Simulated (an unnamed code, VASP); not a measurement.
# KHfCl3: VASP beside the unnamed code, part 2 of 2

Wanted: the spread between two codes on one cell, functional and k mesh. The cell is generated by rule, not measured, and may not be a known phase. The cell is taken from a series of runs on this material, whose earlier steps may have relaxed, scaled, displaced or heated it; both programs get it as it stands.

VASP 6.6.1 and the unnamed code.

So far: The starting structure; the unnamed code: relaxation of cell and atoms, PBEsol.

### Step 3. VASP: relaxation of cell and atoms, PBEsol

Level of this step: VASP Kohn-Sham DFT of a periodic cell, PBEsol, VASP PAW PBE potentials, recommended; plane waves and PAW (K_sv, Hf_pv, Cl); invented cell (VASP).

The same cell, functional, mesh and smearing now go to VASP, with its own data sets.

Lines of VASP's logs that name or quote its potential files are left out.

INCAR

```
ALGO     = Normal         # electronic algorithm
EDIFF    = 1E-6           # SCF threshold, eV
EDIFFG   = -0.01          # ionic threshold
ENCUT    = 600            # plane-wave cutoff, eV
GGA      = PS             # functional
IBRION   = 2              # ionic algorithm
ISIF     = 3              # what is computed and relaxed
ISMEAR   = -1             # smearing method
LASPH    = True           # aspherical terms in the spheres
LCHARG   = False          # write CHGCAR
LREAL    = False          # projectors in reciprocal space
LWAVE    = False          # write WAVECAR
NELM     = 100            # most SCF steps
NSW      = 100            # ionic steps
PREC     = Accurate       # precision mode
SIGMA    = 0.02           # smearing width, eV
```

POSCAR

```
KHfCl3
1.0
    5.3658000000      0.0000000000      0.0000000000
    0.0000000000      5.3658000000      0.0000000000
    0.0000000000      0.0000000000      5.3658000000
K Hf Cl
1 1 3
Direct
    0.0000000000      0.0000000000      0.0000000000
    0.5000000000      0.5000000000      0.5000000000
    0.5000000000      0.5000000000      0.0000000000
    0.5000000000      0.0000000000      0.5000000000
    0.0000000000      0.5000000000      0.5000000000
```

KPOINTS

```
k-points
0
Gamma
  4 4 4
```

Potentials, in the order of the species: K_sv, Hf_pv and Cl (PBE family, release 64).

Command:

```console
> mpirun -np 1 vasp_std > vasp.out
```

Numbers of over 12 decimals in the logs are rounded to 6 here.

What it wrote:

```text
[banner, memory and clock lines left out]
POSCAR found type information on POSCAR K HfCl
 POSCAR found :  3 types and       5 ions
|                                                                             |
|                                                                             |
|     You enforced a specific xc type in the INCAR file but a different       |
|     [... a line on the potential file left out ...]
|     I HOPE YOU KNOW WHAT YOU ARE DOING!                                     |
|                                                                             |

 LDA part: xc-table for (Slater+PW92), standard interpolation
 POSCAR, INCAR and KPOINTS ok, starting setup
 FFT: planning ... GRIDC
 FFT: planning ... GRID_SOFT
 FFT: planning ... GRID
 WAVECAR not read
 entering main loop
N       E                     dE             d eps       ncg     rms          rms(c)
DAV:   1     0.296393127370E+03    0.29639E+03   -0.20575E+04   480   0.165E+03
DAV:   2     0.540067607153E-01   -0.29634E+03   -0.29361E+03   632   0.349E+02
DAV:   3    -0.236420179612E+02   -0.23696E+02   -0.23513E+02   608   0.870E+01
DAV:   4    -0.244326110897E+02   -0.79059E+00   -0.78708E+00   800   0.152E+01
DAV:   5    -0.244540179910E+02   -0.21407E-01   -0.21378E-01   696   0.182E+00    0.232E+01
DAV:   6    -0.236823725738E+02    0.77165E+00   -0.25080E+00   600   0.589E+00    0.166E+01
DAV:   7    -0.236633991975E+02    0.18973E-01   -0.48918E-01   648   0.308E+00    0.454E+00
DAV:   8    -0.236450301348E+02    0.18369E-01   -0.14684E-01   608   0.161E+00    0.436E-01
DAV:   9    -0.236446988510E+02    0.33128E-03   -0.11472E-02   680   0.514E-01    0.167E-01
DAV:  10    -0.236449309472E+02   -0.23210E-03   -0.14653E-03   672   0.190E-01    0.144E-01
DAV:  11    -0.236450396002E+02   -0.10865E-03   -0.42619E-04   640   0.125E-01    0.769E-02
DAV:  12    -0.236450427787E+02   -0.31784E-05   -0.33555E-05   712   0.310E-02    0.169E-02
DAV:  13    -0.236450448997E+02   -0.21210E-05   -0.45130E-06   552   0.120E-02    0.583E-03
DAV:  14    -0.236450452648E+02   -0.36510E-06   -0.50258E-07   456   0.466E-03
   1 F= -.23645045E+02 E0= -.23643378E+02  d E =-.236450E+02
[...]
2 F= -.24430120E+02 E0= -.24428336E+02  d E =-.785074E+00
[...]
3 F= -.24463361E+02 E0= -.24461315E+02  d E =-.818315E+00
       N       E                     dE             d eps       ncg     rms          rms(c)
DAV:   1    -0.244728250155E+02   -0.94649E-02   -0.21224E-01   600   0.316E+00    0.100E+00
DAV:   2    -0.244655962569E+02    0.72288E-02   -0.17177E-02   592   0.810E-01    0.290E-01
DAV:   3    -0.244640338221E+02    0.15624E-02   -0.45254E-03   744   0.384E-01    0.163E-01
DAV:   4    -0.244639940832E+02    0.39739E-04   -0.19148E-04   784   0.752E-02    0.120E-01
DAV:   5    -0.244640146868E+02   -0.20604E-04   -0.66487E-05   736   0.324E-02    0.149E-02
DAV:   6    -0.244640153327E+02   -0.64590E-06   -0.23585E-06   576   0.966E-03
   4 F= -.24464015E+02 E0= -.24461983E+02  d E =-.818970E+00
[... lines that VASP prints between these steps are left out, but for these:]
 ZBRENT: extrapolating
 reached required accuracy - stopping structural energy minimisation
```

Parts of OUTCAR (step 3):

```text
 ion  position               nearest neighbor table
   1  0.000  0.000  0.000-
   2  0.500  0.500  0.500-   3 2.68   4 2.68   5 2.68   3 2.68   4 2.68   5 2.68
   3  0.500  0.500  0.000-   2 2.68   2 2.68
   4  0.500  0.000  0.500-   2 2.68   2 2.68
   5  0.000  0.500  0.500-   2 2.68   2 2.68

----------------------------------------------------------------------------------------

  volume of cell :     154.4911

  direct lattice vectors                    reciprocal lattice vectors
     5.365800000  0.000000000  0.000000000     0.186365500  0.000000000  0.000000000
     0.000000000  5.365800000  0.000000000     0.000000000  0.186365500  0.000000000
     0.000000000  0.000000000  5.365800000     0.000000000  0.000000000  0.186365500

 Following reciprocal coordinates:
            Coordinates               Weight
  0.000000  0.000000  0.000000      1.000000
  0.250000  0.000000  0.000000      6.000000
  0.500000  0.000000  0.000000      3.000000
  0.250000  0.250000  0.000000     12.000000
  0.500000  0.250000  0.000000     12.000000
  0.500000  0.500000  0.000000      3.000000
  0.250000  0.250000  0.250000      8.000000
  0.500000  0.250000  0.250000     12.000000
  0.500000  0.500000  0.250000      6.000000
  0.500000  0.500000  0.500000      1.000000
   k-points           NKPTS =     10   k-points in BZ     NKDIM =     10   number of bands    NBANDS=     24
   number of dos      NEDOS =    301   number of ions     NIONS =      5
   total plane-waves  NPLWV = 110592
   dimension x,y,z NGX =    48 NGY =   48 NGZ =   48
   dimension x,y,z NGXF=    96 NGYF=   96 NGZF=   96
   ions per type =               1   1   3
   NGX,Y,Z   is equivalent  to a cutoff of  14.87, 14.87, 14.87 a.u.
   NGXF,Y,Z  is equivalent  to a cutoff of  29.74, 29.74, 29.74 a.u.
 SYSTEM =  unknown system
[...]
14      -1.1680      2.00000
     15      -1.0730      2.00000
     16      -1.0730      2.00000
     17      -0.9027      2.00000
     18      -0.5194      2.00000
     19      -0.5194      2.00000
     20       4.0733      2.00000
     21       4.8670      2.00000
     22       4.8670      2.00000
     23       6.0077      0.00000
     24       6.3958      0.00000

 k-point     3 :       0.5000    0.0000    0.0000
  band No.  band energies     occupation
      1     -27.4421      2.00000
      2     -27.0142      2.00000
      3     -26.9913      2.00000
      4     -26.9913      2.00000
      5     -13.5309      2.00000
      6     -13.0144      2.00000
      7     -12.8982      2.00000
      8     -10.9826      2.00000
      9     -10.9826      2.00000
     10     -10.9424      2.00000
     11      -3.2930      2.00000
     12      -2.0304      2.00000
     13      -2.0304      2.00000
     14      -1.6058      2.00000
     15      -1.4537      2.00000
     16      -1.4537      2.00000
     17      -1.0166      2.00000
     18      -0.5629      2.00000
     19      -0.5629      2.00000
     20       4.1466      2.00000
     21       5.9187      0.00000
     22       5.9187      0.00000
     23       6.4073      0.00000
     24       6.4989      0.00000

 k-point     4 :       0.2500    0.2500    0.0000
  band No.  band energies     occupation
      1     -27.4420      2.00000
      2     -27.0030      2.00000
      3     -27.0028      2.00000
      4     -26.9913      2.00000
      5     -13.4917      2.00000
      6     -12.9842      2.00000
      7     -12.9687      2.00000
      8     -10.9825      2.00000
      9     -10.9770      2.00000
     10     -10.9624      2.00000
     11      -2.9924      2.00000
     12      -2.4068      2.00000
     13      -2.1011      2.00000
     14      -1.9355      2.00000
     15      -1.1827      2.00000
     16      -1.0742      2.00000
     17      -0.9652      2.00000
     18      -0.8060      2.00000
     19      -0.4788      2.00000
     20       4.8718      2.00000
     21       4.9714      2.00000
     22       5.3908      0.01048
     23       6.4012      0.00000
     24       6.8619      0.00000

 k-point     5 :       0.5000    0.2500    0.0000
  band No.  band energies     occupation
      1     -27.4416      2.00000
      2     -27.0142      2.00000
      3     -27.0028      2.00000
      4     -26.9911      2.00000
      5     -13.3887      2.00000
      6     -12.9748      2.00000
      7     -12.9054      2.00000
      8     -10.9799      2.00000
      9     -10.9742      2.00000
     10     -10.9550      2.00000
     11      -3.4716      2.00000
     12      -2.4437      2.00000
     13      -2.3636      2.00000
     14      -1.9135      2.00000
     15      -1.4783      2.00000
     16      -1.2655      2.00000
     17      -1.0025      2.00000
     18      -0.9475      2.00000
     19      -0.3643      2.00000
     20       4.9791      2.00000
     21       5.9520      0.00000
     22       6.2976      0.00000
     23       6.4738      0.00000
     24       8.0588      0.00000

------------------------ aborting loop because EDIFF is reached ----------------------------------------

  FORCE on cell =-STRESS in cart. coord.  units (eV):
  Direction    XX          YY          ZZ          XY          YZ          ZX
  --------------------------------------------------------------------------------------
  augment   -33.52347   -33.52347   -33.52347    -0.00000     0.00000    -0.00000
  -------------------------------------------------------------------------------------
  Total        0.0095627      0.0095627      0.0095627     -0.0000000     -0.0000000      0.0000000
  in kB        0.1246195      0.1246195      0.1246195     -0.0000000     -0.0000000      0.0000000
  external PRESSURE =       0.1246195 kB  Pullay stress =       0.0000000 kB

 VOLUME and BASIS-vectors are now :
 -----------------------------------------------------------------------------
  energy-cutoff  :      600.00
  volume of cell :      122.94
      direct lattice vectors                 reciprocal lattice vectors
     4.972422145 -0.000000000 -0.000000000     0.201109232  0.000000000  0.000000000
    -0.000000000  4.972422145 -0.000000000     0.000000000  0.201109232  0.000000000
    -0.000000000 -0.000000000  4.972422145     0.000000000  0.000000000  0.201109232

 POSITION                                       TOTAL-FORCE (eV/Angst)
 -----------------------------------------------------------------------------------
      0.00000      0.00000      0.00000        -0.000000      0.000000      0.000000
      2.48621      2.48621      2.48621         0.000000     -0.000000      0.000000
      2.48621      2.48621     -0.00000        -0.000000      0.000000      0.000000
      2.48621     -0.00000      2.48621        -0.000000      0.000000      0.000000
     -0.00000      2.48621      2.48621         0.000000      0.000000      0.000000
 -----------------------------------------------------------------------------------
    total drift:                                0.000000     -0.000000     -0.000000

  FREE ENERGIE OF THE ION-ELECTRON SYSTEM (eV)
  ---------------------------------------------------
  free  energy   TOTEN  =       -24.4640153327 eV

  energy  without entropy=      -24.4599510890  energy(sigma->0) =      -24.46198321

 reached required accuracy - stopping structural energy minimisation

[... 5 further parts left out ...]
```

CONTCAR:

```
KHfCl3
   1.00000000000000
     4.9724221449601833   -0.0000000000000000   -0.0000000000000000
    -0.0000000000000000    4.9724221449601833   -0.0000000000000000
    -0.0000000000000000   -0.0000000000000000    4.9724221449601833
  K               Hf              Cl
     1     1     3
Direct
     0.0000000000000000    0.0000000000000000    0.0000000000000000
     0.5000000000000000    0.5000000000000000    0.5000000000000000
     0.5000000000000000    0.5000000000000000    0.0000000000000000
     0.5000000000000000    0.0000000000000000    0.5000000000000000
     0.0000000000000000    0.5000000000000000    0.5000000000000000
```

Harder data sets than Hf_pv exist (the GW ones), and pressures, volumes and forces can shift noticeably with them.

### Step 4. Comparison

Known differences besides the potentials themselves: the data sets hold 56 valence electrons in the unnamed code (on its default PAW (the set named soft_2) files) and 40 in VASP; the cutoff is 420 eV in the unnamed code and 600 eV in VASP; the unnamed code makes its cores anew for this functional, VASP keeps those of its PBE data sets; the unnamed code adds a Pulay correction to the stress that steers its cell, VASP none. Total energies have different zeros and are not compared.

The two programs side by side:

```tsv
quantity	unnamed code	VASP	difference
volume (Å³)	123.38	122.94	+0.36 %
edge a after relaxation, in the typed setting (Å)	4.978	4.972	+0.12 %
```

### Step 5. Results

| Property | Result |
| --- | --- |
| difference in volume (relaxation of cell and atoms, PBEsol) | 0.36 % |

In words: The difference in volume is 0.36 % (relaxation of cell and atoms, PBEsol), within the 1.2 % picked in this series as the mark of a large difference, as far as the stopping tolerances let one tell. The data sets hold unlike numbers of valence electrons (56 in the unnamed code and 40 in VASP), so part of the differences may come from the potentials. Such differences can come from data sets, numerical settings and the points named under the comparisons, not from the functional's error against experiment.

[Lines on the potential files, build, host, timing and source positions are cut from VASP's logs without a mark.]

[Logs are printed without paths, hosts, clocks, repeated set-up lines and the standing remarks that a program may print on its own settings, such as how far it seeks lower states.]

[Hosts, paths, dates, database ids (printed as entryN), source tags and the programs' standing remarks are cut or masked in the printed files.]

[VASP runs that did not converge can be left out without a line of their own.]
